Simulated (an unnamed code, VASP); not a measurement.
# Cross-check of HfSi2P4 (HfSi2P4 monolayer) between VASP and the unnamed code

Aim: how closely do two programs agree when they are given the same cell, functional and k mesh? Of the first pair: The structure shown is the start of the unnamed-code relaxation below; VASP solves that cell, so the two are compared at the walk's first step.

Main program and level: unnamed code; plane waves, with VASP 6.6.1 beside it; LDA.

## Step 1: The structure

The cell holds 7 atoms: 4 P, 2 Si and 1 Hf. Its edges and angles: a = 3.480 Å, b = 3.480 Å, c = 48.788 Å, α = 90.0°, β = 90.0°, γ = 120.0°. Vacuum lies along c.

## Step 2: unnamed code: relaxation, LDA

The unnamed code runs on its default PAW (the set named soft_2) files.

The two programs are compared at the cell with which this relaxation starts, whose forces are those of its first step.

input.yaml reads:

```yaml
crystal:
  lattice:
    - [3.48, 0.0, 0.0]
    - [-1.74, 3.0137684052, 0.0]
    - [0.0, 0.0, 48.7875290589]
  atoms:
    - { symbol: P, position: [0.0, 0.0, 0.4089159747] }
    - { symbol: Si, position: [0.3333333333, 0.6666666667, 0.4221250417] }
    - { symbol: P, position: [0.3333333333, 0.6666666667, 0.465373799] }
    - { symbol: Hf, position: [0.0, 0.0, 0.5] }
    - { symbol: P, position: [0.3333333333, 0.6666666667, 0.534626201] }
    - { symbol: Si, position: [0.3333333333, 0.6666666667, 0.5778749583] }
    - { symbol: P, position: [0.0, 0.0, 0.5910840253] }
  periodic: [true, true, false]
kpoints:
  mp_grid: { grid: [12, 12, 1] }
hamiltonian:
  xc: lda
scf:
  occupations: { method: fermi_dirac, width: 0.05 }
  convergence: { dr2_threshold: 1.0e-09 }
relax:
  f_tol: 0.004
  max_steps: 90
  cell: {}
output:
  write_potential: true
  write_density: true
  volumetric_format: npy
```

Started as:

```sh
$ dft run input.yaml --threads 4 --pin off --max-ram 6144MiB --backend cpu --events-out ev --progress --plain --runs-dir out
```

Numbers of over 12 decimals in the logs are rounded to 6 here.

What it wrote:

```text
Warning: relax.cell: scf.convergence.dr2_threshold = 1e-9 eV is looser than the 1.96222022977e-10 eV advised for a relaxation that steers and ends on the stress (1e-10 eV for each atom of the cell: 7, times the square of relax.cell.stress_2d_tol = 0.05 N/m over 18.9 Å (the atoms' height at the walk's start and 5 Å past either face), 2.647e-2 GPa, over a crystal's default 0.05). What an SCF threshold leaves in a stress goes as its square root, and in the free energy as the threshold itself, and one threshold admits the most on a small cell: [figures from the program's tests cut] Set scf.convergence.dr2_threshold to 1.96222022977e-10 eV or tighter. [rest of the remark cut]
Engine: dft, x86_64-unknown-linux-gnu
Pseudopotentials: kind: paw
Pseudopotential: P, paw, valence charge 5, recommended cutoff 420 eV (normal), P.paw
Pseudopotential: Si, paw, valence charge 4, recommended cutoff 420 eV (normal), Si.paw
Pseudopotential: Hf, paw, valence charge 26, recommended cutoff 420 eV (normal), Hf.paw
Functional definition: SPW92
  exchange = slater_x
  correlation = pw_c
Crystal: 7 atoms, lattice volume = 511.679 Å³
Basis set: ecut = 420 eV, 9937 PW (Γ)
Bands: 34, of which v1, the nominal top of the filled ones, is band 27 counted from 1 (26 counted from 0)
Symmetry: 12 space group operations
Space group: P-6m2 (ITA 187), of the structure as read, at distance tolerance 8.0e-5 Å
k-points: 19 of 144 (time reversal used)
Non-local potential: P, projectors of the file, l = 0: 2, l = 1: 2, l = 2: 2
Non-local potential: Si, projectors of the file, l = 0: 2, l = 1: 2, l = 2: 2
Non-local potential: Hf, projectors of the file, l = 0: 3, l = 1: 2, l = 2: 2, l = 3: 3
PAW form: soft (Blöchl's): semilocal exchange-correlation on the pseudo side does not see the compensation charge
PAW frozen core: P, regenerated for the run's functional, and the local potential with it (the file was generated under x = pbe(κ = 0.804, μ = 0.219515), c = pbe(β = 0.066725))
PAW frozen core: Si, regenerated for the run's functional, and the local potential with it (the file was generated under x = pbe(κ = 0.804, μ = 0.219515), c = pbe(β = 0.066725))
PAW frozen core: Hf, regenerated for the run's functional, and the local potential with it (the file was generated under x = pbe(κ = 0.804, μ = 0.219515), c = pbe(β = 0.066725))
PAW one-centre angular grid: P, 110 points (default); XC on 64 Gauss nodes
PAW one-centre angular grid: Si, 110 points (default); XC on 64 Gauss nodes
PAW one-centre angular grid: Hf, 590 points (default); XC on 64 Gauss nodes
Initial density: superposition of atomic densities (neutral atoms: chi_scale 0, normalization atom), corrected by the library's trained network
Initial wavefunctions: pseudopotential atomic-orbital guess
Functional: x = slater, c = lda
SCF iter   1: F=—  HF=-19598.685137 eV  |F-HF|=—  |Δ(HF+E_count)|=         —  Δρ=4.50e-3  dr2=7.82e-1  ethr=1.77e-3  ⟨swp⟩=15.5  Hψ=5379  notcnv=0  defer=11
preconditioner: auto → LDOS  [metal: Δε(μ)=0.076 eV  Ē_g=10.121 eV  σ=0.050 eV  W_gap=0.34  n_scr=28 (ndim 8)  ℏωp=11.1 eV  f_vac=0.733  D(μ)=2.27/eV (n_scr^D=12)  β→1.0]
SCF iter   2: F=—  HF=-19598.662779 eV  |F-HF|=—  |Δ(HF+E_count)|=   2.24e-2  Δρ=3.19e-3  dr2=8.58e-1  ethr=1.45e-3  ⟨swp⟩=4.2  Hψ=1222  notcnv=0  defer=19
SCF iter   3: F=—  HF=-19598.608881 eV  |F-HF|=—  |Δ(HF+E_count)|=   5.39e-2  Δρ=6.42e-4  dr2=6.29e-3  ethr=1.45e-3  ⟨swp⟩=3.1  Hψ=854  notcnv=0  defer=19
SCF iter   4: F=—  HF=-19598.610855 eV  |F-HF|=—  |Δ(HF+E_count)|=   1.97e-3  Δρ=3.66e-4  dr2=3.75e-3  ethr=1.17e-5  ⟨swp⟩=3.8  Hψ=1809  notcnv=0  defer=18
SCF iter   5: F=—  HF=-19598.610370 eV  |F-HF|=—  |Δ(HF+E_count)|=   4.84e-4  Δρ=1.06e-4  dr2=1.25e-4  ethr=6.95e-6  ⟨swp⟩=2.8  Hψ=1011  notcnv=0  defer=18
SCF iter   6: F=—  HF=-19598.610407 eV  |F-HF|=—  |Δ(HF+E_count)|=   3.69e-5  Δρ=6.34e-5  dr2=9.98e-5  ethr=2.32e-7  ⟨swp⟩=3.5  Hψ=1553  notcnv=0  defer=18
SCF iter   7: F=—  HF=-19598.610387 eV  |F-HF|=—  |Δ(HF+E_count)|=   2.04e-5  Δρ=2.59e-5  dr2=1.53e-5  ethr=1.85e-7  ⟨swp⟩=2.3  Hψ=864  notcnv=0  defer=18
SCF iter   8: F=—  HF=-19598.610386 eV  |F-HF|=—  |Δ(HF+E_count)|=   5.83e-7  Δρ=6.04e-6  dr2=1.74e-6  ethr=2.84e-8  ⟨swp⟩=3.3  Hψ=1198  notcnv=0  defer=18
SCF iter   9: F=—  HF=-19598.610413 eV  |F-HF|=—  |Δ(HF+E_count)|=   2.68e-5  Δρ=2.64e-6  dr2=4.98e-8  ethr=3.22e-9  ⟨swp⟩=2.8  Hψ=1204  notcnv=0  defer=18
[...]
SCF iter   6: F=—  HF=-19600.354160 eV  |F-HF|=—  |Δ(HF+E_count)|=   2.30e-8  Δρ=5.22e-7  dr2=7.33e-9  ethr=5.93e-11  ⟨swp⟩=3.1  Hψ=1465  notcnv=0
SCF iter   7: F=-19600.354160 eV  HF=-19600.354160 eV  |F-HF|=1.27e-9  |Δ(HF+E_count)|=   4.09e-9  Δρ=1.74e-7  dr2=1.18e-10  ethr=1.85e-12  ⟨swp⟩=10.6  Hψ=6126  notcnv=0
SCF 6 converged in 7 iterations: F = -19600.354160 eV  dr2 = 1.18e-10
relax step   6: F+E_penalty+E_count = -19600.35416010 eV  Δ(F+E_penalty+E_count) = -2.850e-5 eV  max|allowed force component| = 1.288e-3 eV/Å  Δτ_max = 0.0024 Å  P = -0.012 N/m  Ω = 531.977 Å³  energy of the carried Pulay correction = -1.504e-3 eV  fix = [c, alpha, beta]  reactions: c -0.000 N/m  (7 SCF iters, accepted)
Initial wavefunctions: pseudopotential atomic-orbital guess (no wavefunctions were taken with the density)
iter 1 solved again at ethr=1.73e-7 eV; its pass at ethr=3.10e-3 eV (dr2=9.37e-5 eV) is discarded
SCF iter   1: F=—  HF=-19600.356031 eV  |F-HF|=—  |Δ(HF+E_count)|=         —  Δρ=2.65e-5  dr2=3.60e-7  ethr=1.73e-7  ⟨swp⟩=6.7  Hψ=8591  notcnv=0
preconditioner: auto → LDOS  [metal: Δε(μ)=0.146 eV  Ē_g=9.823 eV  σ=0.050 eV  W_gap=0.49  n_scr=28 (ndim 8)  ℏωp=10.9 eV  f_vac=0.724  D(μ)=1.56/eV (n_scr^D=10)  β→1.0]
SCF iter   2: F=—  HF=-19600.356066 eV  |F-HF|=—  |Δ(HF+E_count)|=   3.45e-5  Δρ=7.55e-6  dr2=2.62e-7  ethr=6.67e-10  ⟨swp⟩=3.9  Hψ=1859  notcnv=0
SCF iter   3: F=—  HF=-19600.356065 eV  |F-HF|=—  |Δ(HF+E_count)|=   4.97e-7  Δρ=3.27e-6  dr2=7.32e-8  ethr=4.86e-10  ⟨swp⟩=2.9  Hψ=1306  notcnv=0
SCF iter   4: F=—  HF=-19600.356065 eV  |F-HF|=—  |Δ(HF+E_count)|=   2.38e-8  Δρ=4.56e-7  dr2=1.33e-9  ethr=1.36e-10  ⟨swp⟩=2.9  Hψ=1526  notcnv=0
SCF iter   5: F=-19600.356065 eV  HF=-19600.356065 eV  |F-HF|=1.02e-10  |Δ(HF+E_count)|=  4.15e-10  Δρ=1.45e-7  dr2=5.31e-10  ethr=1.85e-12  ⟨swp⟩=18.3  Hψ=6809  notcnv=0
SCF 7 converged in 5 iterations: F = -19600.356065 eV  dr2 = 5.31e-10
relax step   7: F+E_penalty+E_count = -19600.35606509 eV  Δ(F+E_penalty+E_count) = -1.905e-3 eV  max|allowed force component| = 9.950e-4 eV/Å  Δτ_max = 0.0000 Å  P = +0.019 N/m  Ω = 531.977 Å³  fix = [c, alpha, beta]  reactions: c +0.000 N/m  stress off target by 1.94e-2 N/m on what of the cell is left free  SCF on the basis re-selected at this cell (its energy is not comparable with the rows above)  (5 SCF iters)
basis re-selected at this cell: Δ(F+E_penalty+E_count) = -1.905e-3 eV, ΔP = +0.031 N/m vs the last step (what re-selecting the basis moved, of the pressure what is left beyond the Pulay correction that the steps carried, after the strain that the cell walked since its last selection, with what the two solves' SCF thresholds leave and, on support functions, any second-order correction that the steps lacked; it is no m [...]
WARN: The output density's exchange-correlation potential varies sharply where the density is thin. Do not read a vacuum level from v_tot or v_xc, or from such a field of the output density. On a cell that repeats whose density bears no net charge and no dipole along the vacuum's axis use v_es (v_loc + v_h of the components); under efield.dipole_correction with no amplitude use v_es + v_field, which holds any externa [...]
SCF converged after 5 iterations
Free energy (F): -19600.356065 eV
Harris-Foulkes:  -19600.356065 eV  (|F-HF|=1.02e-10)
Internal energy: -19600.343625 eV  (E = F + TS)
E sigma→0 (E₀):  -19600.349845 eV
Entropy (-TS):   -0.012440 eV (-1.777 meV/atom)
Fermi energy:    -5.695444 eV
--- Per-component energies (eV) ---
  E_band       = -932.222879
  E_kinetic    = 793.053174
  E_local      = -231123.336943  (includes V_loc(G=0)·N_el)
  E_nonlocal   = -1037.190163
  E_hartree    = 114833.537243
  E_xc         = -653.693887
  E_vxc        = -606.743602  (∫ρ·V_xc dr)
  E_paw        = -9818.789768  (= ΣΔE_a)
  E_vpaw       = 1374.922075  (= ΣTr[D̂ρ^β])
  E_aug_tail   = 0.000022  (compensation charges beyond the density's cutoff)
  E_ewald      = 107402.981388
  E_core_change = 3.095310  (= ΣΔE_core)
  E_smearing   = -0.012440  (= −TS)
  E_closure    = -0.000000  (closes the sum)
  Σ components = -19600.356065   (vs F -19600.356065, Δ=0.00e0)
--- Forces (eV/Å), atoms counted from 1 ---
  atom   1  P      0.00000000    -0.00000000     0.00042430
  atom   2  Si     0.00000000     0.00000000     0.00099499
  atom   3  P      0.00000000    -0.00000000    -0.00078327
  atom   4  Hf     0.00000000    -0.00000000     0.00000000
  atom   5  P      0.00000000    -0.00000000     0.00078327
  atom   6  Si     0.00000000     0.00000000    -0.00099499
  atom   7  P      0.00000000    -0.00000000    -0.00042430
  max |Σ_I F_I| component: 1.28e-15 eV/Å
--- 2D stress c σ (N/m, compression-positive) ---
        0.019415       0.000000       0.000000
        0.000000       0.019415       0.000000
        0.000000       0.000000       0.000000
  P = ½ c Tr σ = 0.0194 N/m
--- Band table (eV; the first three rows and the last of 19) ---
  k-point 0: bands = [... 23 lower, -6.6990, -6.6033, -5.5609, -5.5609, -4.9078, -3.0819, -2.9299, -2.7157, ... 3 higher]
  k-point 1: bands = [... 23 lower, -6.7314, -6.6271, -5.7725, -5.7068, -4.8403, -2.9899, -2.9559, -2.5222, ... 3 higher]
  k-point 2: bands = [... 23 lower, -6.7772, -6.5826, -6.2952, -6.0544, -4.9485, -3.4143, -3.3299, -2.2416, ... 3 higher]
  k-point 18: bands = [... 23 lower, -8.4415, -8.1542, -7.0199, -6.1783, -4.3072, -3.4560, -3.3679, -2.8241, ... 3 higher]
  the weakly bound empty levels are not read free of the cell's end (no_gap_told)
--- Relaxed structure (6 steps of the walk, 6 accepted, 1 SCFs on fresh bases) ---
  F+E_penalty+E_count = -19600.35606509 eV   max|allowed force component| = 9.950e-4 eV/Å   (the final SCF, on the basis selected at the relaxed cell)
  cell:  # Å, volume = 531.9773 Å³
    - [3.548353, 0.0, 0.0]
    - [-1.774177, 3.072964, 0.0]
    - [0.0, 0.0, 48.7875290589]
  atoms:
    - { symbol: P, position: [1.0573552618554969e-17, -5.135725556199063e-17, 0.403139] }
    - { symbol: Si, position: [0.333333, 0.666667, 0.423218] }
    - { symbol: P, position: [0.333333, 0.666667, 0.468818] }
    - { symbol: Hf, position: [1.0573552618555012e-17, -5.135725556199063e-17, 0.500000] }
    - { symbol: P, position: [0.333333, 0.666667, 0.531182] }
    - { symbol: Si, position: [0.333333, 0.666667, 0.576782] }
    - { symbol: P, position: [1.0573552618554969e-17, -5.135725556199063e-17, 0.596861] }
```

Run time: 22 s. Hardware: 4 threads of AMD EPYC 9R45 (Zen 5), shared host; peak memory 0.97 GiB.

The column dr2 measures how far the density is from self-consistency, as an energy; F and HF (Harris–Foulkes) agree once it is small.

(Part 1 of 2 ends here.)

[Lines on the potential files, build, host, timing and source positions are cut from VASP's logs without a mark.]

[Logs are printed without paths, hosts, clocks, repeated set-up lines and the standing remarks that a program may print on its own settings, such as how far it seeks lower states.]

[Hosts, paths, dates, database ids (printed as entryN), source tags and the programs' standing remarks are cut or masked in the printed files.]

[VASP runs that did not converge can be left out without a line of their own.]
